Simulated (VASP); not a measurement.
# Gap, carriers and strain in BiB (F-43m), part 6 of 8

Wanted: where the band edges of BiB lie, how heavy the carriers are and how strain moves the gap. The cell is generated by rule, not measured, and may not be a known phase.

VASP 6.6.1, plane waves and PAW; the level of theory is named at each step.

So far, least gap on mesh and path (eV): step 3 (bands on a dense mesh, PBE) 0.537; step 5 (bands with spin-orbit coupling, PBE, spin-orbit coupling) 0.343; step 8 (bands on the mesh of the strain series, PBE) 0.537.

## Step 10: Bands of the strained cell, strain hydrostatic -0.5 %

Level of this step: PBE; plane waves and PAW (B, Bi_d); invented cell (VASP).

The gap is read at the strained, relaxed geometry.

File INCAR:

```
SYSTEM = BiB
PREC = Accurate
ENCUT = 420
EDIFF = 1E-06
NELM = 100
ISMEAR = 0
SIGMA = 0.02
LREAL = .FALSE.
ALGO = Normal
GGA = PE
NBANDS = 21
LORBIT = 11
LWAVE = .FALSE.
LCHARG = .FALSE.
KPAR = 4
ISIF = 2
```

File POSCAR:

```
BiB
1.0
    0.0000000000      2.6999822500      2.6999822500
    2.6999822500      0.0000000000      2.6999822500
    2.6999822500      2.6999822500      0.0000000000
B Bi
1 1
Direct
    0.0000000000      0.0000000000      0.0000000000
    0.2500000000      0.2500000000      0.2500000000
```

File KPOINTS:

```
Automatic mesh
0
Gamma
10 10 10
0 0 0
```

File KPOINTS_OPT:

```
Line mode
16
Line-mode
Reciprocal
  0.00000000   0.00000000   0.00000000 GAMMA
  0.50000000   0.00000000   0.50000000 X

  0.50000000   0.00000000   0.50000000 X
  0.50000000   0.25000000   0.75000000 W

  0.50000000   0.25000000   0.75000000 W
  0.37500000   0.37500000   0.75000000 K

  0.37500000   0.37500000   0.75000000 K
  0.00000000   0.00000000   0.00000000 GAMMA

  0.00000000   0.00000000   0.00000000 GAMMA
  0.50000000   0.50000000   0.50000000 L

  0.50000000   0.50000000   0.50000000 L
  0.62500000   0.25000000   0.62500000 U

  0.62500000   0.25000000   0.62500000 U
  0.50000000   0.25000000   0.75000000 W

  0.50000000   0.25000000   0.75000000 W
  0.50000000   0.50000000   0.50000000 L

  0.50000000   0.50000000   0.50000000 L
  0.37500000   0.37500000   0.75000000 K

  0.62500000   0.25000000   0.62500000 U
  0.50000000   0.00000000   0.50000000 X
```

Potentials, in the order of the species: B and Bi_d (PBE family, release 64).

Command:

```console
$ mpirun -np 4 vasp_std
```

Log:

```text
[... set-up lines as in an earlier step ...]
 entering main loop
       N       E                     dE             d eps       ncg     rms          rms(c)
DAV:   1     0.146234764180E+03    0.14623E+03   -0.82570E+03  1992   0.898E+02
DAV:   2     0.193901826130E+01   -0.14430E+03   -0.13498E+03  2065   0.287E+02
DAV:   3    -0.948844599294E+01   -0.11427E+02   -0.11346E+02  2393   0.755E+01
DAV:   4    -0.975281049570E+01   -0.26436E+00   -0.26422E+00  2382   0.119E+01
DAV:   5    -0.976082462232E+01   -0.80141E-02   -0.80137E-02  2514   0.210E+00    0.406E+00
DAV:   6    -0.898027973527E+01    0.78054E+00   -0.11968E+00  2608   0.672E+00    0.148E+00
DAV:   7    -0.895338341279E+01    0.26896E-01   -0.17349E-01  2419   0.173E+00    0.771E-01
DAV:   8    -0.895132335800E+01    0.20601E-02   -0.18328E-02  2683   0.110E+00    0.102E-01
DAV:   9    -0.895130809708E+01    0.15261E-04   -0.23033E-03  2793   0.459E-01    0.523E-02
DAV:  10    -0.895138623070E+01   -0.78134E-04   -0.24955E-04  2399   0.943E-02    0.250E-02
DAV:  11    -0.895141782081E+01   -0.31590E-04   -0.51709E-05  2372   0.582E-02    0.692E-03
DAV:  12    -0.895141733473E+01    0.48608E-06   -0.26648E-06  2421   0.119E-02
   1 F= -.89514173E+01 E0= -.89514173E+01  d E =-.913510E-43
 Start KPOINTS_OPT (optional k-point list driver)
k-point batch [1-47\160]
       N       E                     dE             ncg
DAV:   1     0.469375045166E+03   -0.24507E+05     1995
DAV:   2    -0.622052756485E+04   -0.66899E+04     2070
DAV:   3    -0.673872387489E+04   -0.51820E+03     2442
DAV:   4    -0.675065567199E+04   -0.11932E+02     2424
DAV:   5    -0.675103993163E+04   -0.38426E+00     2659
DAV:   6    -0.675105943819E+04   -0.19507E-01     2783
DAV:   7    -0.675105956696E+04   -0.12877E-03     2680
DAV:   8    -0.675105956820E+04   -0.12311E-05     2040
DAV:   9    -0.675105956848E+04   -0.28240E-06     1592
[...]
k-point batch [142-160\160]
       N       E                     dE             ncg
DAV:   1     0.155063379917E+05   -0.12096E+05      808
DAV:   2     0.128078370808E+05   -0.26985E+04      827
DAV:   3     0.125904751889E+05   -0.21736E+03      975
DAV:   4     0.125853108693E+05   -0.51643E+01      995
DAV:   5     0.125851422985E+05   -0.16857E+00     1042
DAV:   6     0.125851318482E+05   -0.10450E-01     1173
DAV:   7     0.125851317977E+05   -0.50474E-04     1017
DAV:   8     0.125851317971E+05   -0.60841E-06      835
```

It took 14 s on 4 MPI ranks of AMD EPYC 9R45, shared host; peak memory 0.63 GiB; 53 s of CPU time.

From OUTCAR (step 10):

```text
   NELECT =      18.0000    total number of electrons

 E-fermi :   7.9294

 k-point     1 :       0.0000    0.0000    0.0000
  band No.  band energies     occupation
    ...
      5     -15.3950      2.00000
      6      -6.7966      2.00000
      7       7.7409      2.00000
      8       7.7409      2.00000
      9       7.7409      2.00000
     10       8.3914      0.00000
     11      10.6204      0.00000
     12      10.6204      0.00000
     13      10.6204      0.00000
     14      14.1247      0.00000
    ...

  Total        1.4040127      1.4040127      1.4040127      0.0000000     -0.0000000      0.0000000
  in kB       57.1437728     57.1437728     57.1437728      0.0000000     -0.0000000      0.0000000
  external PRESSURE =      57.1437728 kB  Pullay stress =       0.0000000 kB

 POSITION                                       TOTAL-FORCE (eV/Angst)
 -----------------------------------------------------------------------------------
      0.00000      0.00000      0.00000         0.000000      0.000000     -0.000000
      1.34999      1.34999      1.34999        -0.000000     -0.000000      0.000000
 -----------------------------------------------------------------------------------
    total drift:                                0.000000      0.000000      0.000000

  FREE ENERGIE OF THE ION-ELECTRON SYSTEM (eV)
  ---------------------------------------------------
  free  energy   TOTEN  =        -8.9514173347 eV

  energy  without entropy=       -8.9514173347  energy(sigma->0) =       -8.95141733

[... 9 parts as in an earlier step ...]

[... 8 further parts left out ...]
```

This step gave:

| Item | Value |
| --- | --- |
| SCF cycles | 12 |
| bands | 21 |
| Fermi energy | 7.929 eV |
| pressure | 5.714 GPa |
| least gap on mesh and path | 0.5968 eV |
| least direct gap on mesh and path | 0.6505 eV |

Electronic bands along the path, in eV, zero at the valence-band top; v1 is the highest filled band, c1 the lowest empty one:

```tsv
point	v3	v2	v1	c1	c2	c3	c4
Γ	0.00	0.00	0.00	0.65	2.88	2.88	2.88
0.47 of the way	-4.14	-2.22	-2.22	1.15	2.68	5.77	5.77
X	-8.07	-3.66	-3.66	0.85	0.95	8.55	9.02
0.47 of the way	-7.93	-4.22	-4.02	1.89	1.90	7.60	7.67
W	-7.71	-4.82	-4.39	3.47	3.89	5.29	6.18
0.47 of the way	-7.72	-4.99	-3.82	2.41	3.77	6.07	6.85
K	-7.75	-5.12	-3.12	1.32	3.73	7.29	7.51
0.47 of the way	-5.46	-3.60	-1.19	2.12	4.33	4.52	4.57
Γ	0.00	0.00	0.00	0.65	2.88	2.88	2.88
0.47 of the way	-4.45	-0.96	-0.96	0.99	3.95	3.95	4.69
L	-7.99	-1.69	-1.69	0.60	4.26	4.26	6.02
0.53 of the way	-7.71	-4.09	-2.38	1.80	3.96	5.57	6.62
U	-7.75	-5.12	-3.12	1.32	3.73	7.29	7.51
0.53 of the way	-7.72	-4.99	-3.82	2.41	3.77	6.07	6.85
W	-7.71	-4.82	-4.39	3.47	3.89	5.29	6.18
0.47 of the way	-7.64	-4.36	-2.84	2.51	3.58	5.40	7.28
L	-7.99	-1.69	-1.69	0.60	4.26	4.26	6.02
0.47 of the way	-7.76	-3.75	-2.25	1.80	3.83	5.31	6.63
K	-7.75	-5.12	-3.12	1.32	3.73	7.29	7.51
jump to U	-7.75	-5.12	-3.12	1.32	3.73	7.29	7.51
0.47 of the way	-7.97	-4.37	-3.50	1.02	2.03	7.99	8.37
X	-8.07	-3.66	-3.66	0.85	0.95	8.55	9.02
```

Of the projections kept (B, Bi), the largest for each band there; the rest of the weight can lie on other orbitals:

```tsv
point	v3	v2	v1	c1	c2	c3	c4
Γ	B 0.56	B 0.56	B 0.56	B 0.64	Bi 0.84	Bi 0.84	Bi 0.84
X	B 0.58	Bi 0.60	Bi 0.60	Bi 0.58	Bi 0.54	B 0.90	B 0.55
W	B 0.61	Bi 0.69	Bi 0.60	B 0.72	B 0.70	Bi 0.66	Bi 0.97
K	B 0.58	Bi 0.66	Bi 0.59	Bi 0.54	B 0.67	Bi 0.52	Bi 0.57
Γ	B 0.56	B 0.56	B 0.56	B 0.64	Bi 0.84	Bi 0.84	Bi 0.84
L	Bi 0.53	Bi 0.55	Bi 0.55	B 0.55	Bi 0.72	Bi 0.72	B 0.73
```

The electronic bands as a text plot (rows in eV, shown from -8.0 to 6.4 only):

```
    6.1 |    +       +++  ++      +     +++  +    +     ++
    5.5 |   +        ++    ++          +    +    ++ ++     +
    4.9 |                   + +       +    +       +  +   +
    4.3 |  +             +++++ +     ++++++  ++        +++  +
    3.7 | +          ++++     +++   ++     ++  +++++++++ +++ +
    3.1 |+           ++         ++++             + ++         +
    2.5 | +++++     +  +                             +
    1.9 | ++   +   +      ++++++            ++  +     +    ++  +
    1.3 |   +   + +     ++      +  +++     +  ++       + ++  ++++
    0.7 |+   +++++               ++   +++++             +       +
    0.1 |*                      ****
   -0.5 |**                   ** *  **
   -1.1 |  *                 *  *  *  **
   -1.7 | * *               *  **       ****           ***
   -2.3 |  * *             *  *     *       *        *** ***
   -2.9 |     *          **                * ***          * **
   -3.5 |   *  ****     *    * *     *      *   *   * *       ***
   -4.1 |          *****      *                  *** *     *   *
   -4.7 |    *      ****   **                *   ****       * *
   -5.3 |     *         ***  *        *       ***            *
   -5.9 |
   -6.5 |      *            *          *
   -7.1 |                  *            *
   -7.7 |       *  ********              ***********************
         Γ       X    W  K        Γ      L     U  W     L   K|U X
```

On this path the gap is indirect, 0.60 eV, with the valence top at Γ and the conduction bottom at L. The least direct gap is 0.65 eV.

## Step 11: Strained cell, atoms relaxed, strain hydrostatic 0.5 %

INCAR, as its differences from that of step 10:

```diff
@@ -10,3 +10,3 @@
 GGA = PE
-NBANDS = 21
+NBANDS = 15
 LORBIT = 11
@@ -15,2 +15,5 @@
 KPAR = 4
+IBRION = 2
+NSW = 30
 ISIF = 2
+EDIFFG = -0.003
```

File POSCAR:

```
BiB
1.0
    0.0000000000      2.7271177500      2.7271177500
    2.7271177500      0.0000000000      2.7271177500
    2.7271177500      2.7271177500      0.0000000000
B Bi
1 1
Direct
    0.0000000000      0.0000000000      0.0000000000
    0.2500000000      0.2500000000      0.2500000000
```

KPOINTS is that of step 10.

Command:

```console
$ mpirun -np 4 vasp_std
```

Log:

```text
[... set-up lines as in an earlier step ...]
 entering main loop
       N       E                     dE             d eps       ncg     rms          rms(c)
DAV:   1     0.124663015657E+03    0.12466E+03   -0.89029E+03  1424   0.126E+03
DAV:   2    -0.145848772330E+01   -0.12612E+03   -0.12249E+03  1543   0.328E+02
DAV:   3    -0.954665088350E+01   -0.80882E+01   -0.80604E+01  1683   0.870E+01
DAV:   4    -0.972859913585E+01   -0.18195E+00   -0.18191E+00  1835   0.142E+01
[...]
DAV:  10    -0.898383651919E+01   -0.11549E-03   -0.34842E-04  1822   0.171E-01    0.260E-02
DAV:  11    -0.898386917553E+01   -0.32656E-04   -0.82147E-05  1631   0.962E-02    0.780E-03
DAV:  12    -0.898386826473E+01    0.91080E-06   -0.56861E-06  1788   0.201E-02
   1 F= -.89838683E+01 E0= -.89838683E+01  d E =-.898387E+01
[...]
reached required accuracy - stopping structural energy minimisation
```

Elapsed: 4 s, on 4 MPI ranks; peak memory 0.54 GiB.

OUTCAR, selected parts (step 11):

```text
  Total        0.7454445      0.7454445      0.7454445     -0.0000000      0.0000000     -0.0000000
  in kB       29.4431468     29.4431468     29.4431468     -0.0000000      0.0000000     -0.0000000
  external PRESSURE =      29.4431468 kB  Pullay stress =       0.0000000 kB

 POSITION                                       TOTAL-FORCE (eV/Angst)
 -----------------------------------------------------------------------------------
      0.00000      0.00000      0.00000         0.000000      0.000000      0.000000
      1.36356      1.36356      1.36356        -0.000000     -0.000000     -0.000000
 -----------------------------------------------------------------------------------
    total drift:                                0.000000      0.000000      0.000000

  FREE ENERGIE OF THE ION-ELECTRON SYSTEM (eV)
  ---------------------------------------------------
  free  energy   TOTEN  =        -8.9838682647 eV

  energy  without entropy=       -8.9838682647  energy(sigma->0) =       -8.98386826

[... 2 parts as in an earlier step ...]

[... 2 further parts left out ...]
[key lines of the parts left out:]
E-fermi :   7.4655
```

The forces vanish from the start, and no atom moves.

## Step 12: Bands of the strained cell, strain hydrostatic 0.5 %

INCAR, as its differences from that of step 11:

```diff
@@ -10,3 +10,3 @@
 GGA = PE
-NBANDS = 15
+NBANDS = 21
 LORBIT = 11
@@ -15,5 +15,2 @@
 KPAR = 4
-IBRION = 2
-NSW = 30
 ISIF = 2
-EDIFFG = -0.003
```

POSCAR is that of step 11.

KPOINTS is that of step 11.

KPOINTS_OPT is that of step 10.

Command:

```console
$ mpirun -np 4 vasp_std
```

Log:

```text
[... set-up lines as in an earlier step ...]
 entering main loop
       N       E                     dE             d eps       ncg     rms          rms(c)
DAV:   1     0.146028479924E+03    0.14603E+03   -0.81610E+03  1994   0.892E+02
DAV:   2     0.189427782331E+01   -0.14413E+03   -0.13580E+03  2022   0.283E+02
DAV:   3    -0.946205724915E+01   -0.11356E+02   -0.11264E+02  2373   0.758E+01
DAV:   4    -0.972656258221E+01   -0.26451E+00   -0.26434E+00  2401   0.118E+01
[...]
DAV:  10    -0.898383566887E+01   -0.87116E-04   -0.25531E-04  2403   0.955E-02    0.246E-02
DAV:  11    -0.898386852498E+01   -0.32856E-04   -0.53220E-05  2372   0.580E-02    0.692E-03
DAV:  12    -0.898386832804E+01    0.19694E-06   -0.26910E-06  2413   0.113E-02
   1 F= -.89838683E+01 E0= -.89838683E+01  d E =-.174111E-33
 Start KPOINTS_OPT (optional k-point list driver)
k-point batch [1-47\160]
       N       E                     dE             ncg
DAV:   1     0.244584355740E+03   -0.24488E+05     2012
DAV:   2    -0.645644874382E+04   -0.67010E+04     2058
DAV:   3    -0.698168570743E+04   -0.52524E+03     2444
DAV:   4    -0.699410536469E+04   -0.12420E+02     2492
DAV:   5    -0.699444620513E+04   -0.34084E+00     2636
DAV:   6    -0.699446345380E+04   -0.17249E-01     2823
DAV:   7    -0.699446355474E+04   -0.10094E-03     2617
DAV:   8    -0.699446355599E+04   -0.12536E-05     2054
DAV:   9    -0.699446355625E+04   -0.25436E-06     1597
[...]
k-point batch [142-160\160]
       N       E                     dE             ncg
DAV:   1     0.156345876917E+05   -0.11392E+05      824
DAV:   2     0.129751802158E+05   -0.26594E+04      839
DAV:   3     0.127607319411E+05   -0.21445E+03     1025
DAV:   4     0.127556553854E+05   -0.50766E+01      988
DAV:   5     0.127554946553E+05   -0.16073E+00     1063
DAV:   6     0.127554851011E+05   -0.95542E-02     1137
DAV:   7     0.127554850512E+05   -0.49867E-04     1068
DAV:   8     0.127554850506E+05   -0.67563E-06      852
```

It took 15 s on 4 MPI ranks; peak memory 0.64 GiB; 57 s of CPU time.

Parts of OUTCAR (step 12):

```text
  Total        0.7459936      0.7459936      0.7459936      0.0000000      0.0000000     -0.0000000
  in kB       29.4648351     29.4648351     29.4648351      0.0000000      0.0000000     -0.0000000
  external PRESSURE =      29.4648351 kB  Pullay stress =       0.0000000 kB

 POSITION                                       TOTAL-FORCE (eV/Angst)
 -----------------------------------------------------------------------------------
      0.00000      0.00000      0.00000        -0.000000     -0.000000     -0.000000
      1.36356      1.36356      1.36356         0.000000      0.000000      0.000000
 -----------------------------------------------------------------------------------
    total drift:                                0.000000      0.000000      0.000000

  FREE ENERGIE OF THE ION-ELECTRON SYSTEM (eV)
  ---------------------------------------------------
  free  energy   TOTEN  =        -8.9838683280 eV

  energy  without entropy=       -8.9838683280  energy(sigma->0) =       -8.98386833

[... 2 parts as in an earlier step ...]

[... 1 further part left out ...]
[key lines of the parts left out:]
E-fermi :   7.5318
```

The run ends at a pressure of 2.95 GPa.

## Step 13: Strained cell, atoms relaxed, strain along x -0.5 %

INCAR, as its differences from that of step 12:

```diff
@@ -10,3 +10,3 @@
 GGA = PE
-NBANDS = 21
+NBANDS = 15
 LORBIT = 11
@@ -15,2 +15,5 @@
 KPAR = 4
+IBRION = 2
+NSW = 30
 ISIF = 2
+EDIFFG = -0.003
```

File POSCAR:

```
BiB
1.0
    0.0000000000      2.7135500000      2.7135500000
    2.6999822500      0.0000000000      2.7135500000
    2.6999822500      2.7135500000      0.0000000000
B Bi
1 1
Direct
    0.0000000000      0.0000000000      0.0000000000
    0.2500000000      0.2500000000      0.2500000000
```

KPOINTS is that of step 12.

Command:

```console
$ mpirun -np 4 vasp_std
```

Log:

```text
[... set-up lines as in an earlier step ...]
 entering main loop
       N       E                     dE             d eps       ncg     rms          rms(c)
DAV:   1     0.122284412750E+03    0.12228E+03   -0.89387E+03  3068   0.125E+03
DAV:   2    -0.180609019695E+01   -0.12409E+03   -0.12000E+03  3277   0.324E+02
DAV:   3    -0.957164188769E+01   -0.77656E+01   -0.77314E+01  3732   0.848E+01
DAV:   4    -0.974793512541E+01   -0.17629E+00   -0.17624E+00  3989   0.140E+01
[...]
DAV:  11    -0.896427235036E+01   -0.31854E-04   -0.83245E-05  3620   0.981E-02    0.785E-03
DAV:  12    -0.896427131791E+01    0.10324E-05   -0.58010E-06  4020   0.206E-02    0.267E-03
DAV:  13    -0.896427172137E+01   -0.40346E-06   -0.10065E-06  2901   0.698E-03
   1 F= -.89642717E+01 E0= -.89642717E+01  d E =-.896427E+01
[...]
reached required accuracy - stopping structural energy minimisation
```

Wall time 8 s (4 MPI ranks); peak memory 0.63 GiB; 30 s of CPU time.

Parts of OUTCAR (step 13):

```text
  Total        1.2620901      1.1438444      1.1438444      0.0000000      0.0000000     -0.0000000
  in kB       50.8550829     46.0904538     46.0904538      0.0000000      0.0000000     -0.0000000
  external PRESSURE =      47.6786635 kB  Pullay stress =       0.0000000 kB

 POSITION                                       TOTAL-FORCE (eV/Angst)
 -----------------------------------------------------------------------------------
      0.00000      0.00000      0.00000        -0.000000      0.000000     -0.000000
      1.34999      1.35678      1.35678         0.000000      0.000000      0.000000
 -----------------------------------------------------------------------------------
    total drift:                                0.000000      0.000000      0.000000

  FREE ENERGIE OF THE ION-ELECTRON SYSTEM (eV)
  ---------------------------------------------------
  free  energy   TOTEN  =        -8.9642717214 eV

  energy  without entropy=       -8.9642717214  energy(sigma->0) =       -8.96427172

[... 1 part as in an earlier step ...]

[... 3 further parts left out ...]
[key lines of the parts left out:]
E-fermi :   7.7814
```

The run keeps the 8 symmetry operations of its start, so it cannot find a distortion of lower symmetry.

The forces vanish from the start, and no atom moves.

(Part 6 of 8 ends here.)

[Lines on the potential files, build, host, timing and source positions are cut from VASP's logs without a mark.]

[Logs are printed without paths, hosts, clocks, repeated set-up lines and the standing remarks that a program may print on its own settings, such as how far it seeks lower states.]

[Hosts, paths, dates, database ids (printed as entryN), source tags and the programs' standing remarks are cut or masked in the printed files.]

[In band tables of VASP the shares of atoms and orbitals are scaled to a sum of 1 inside the atoms' spheres.]
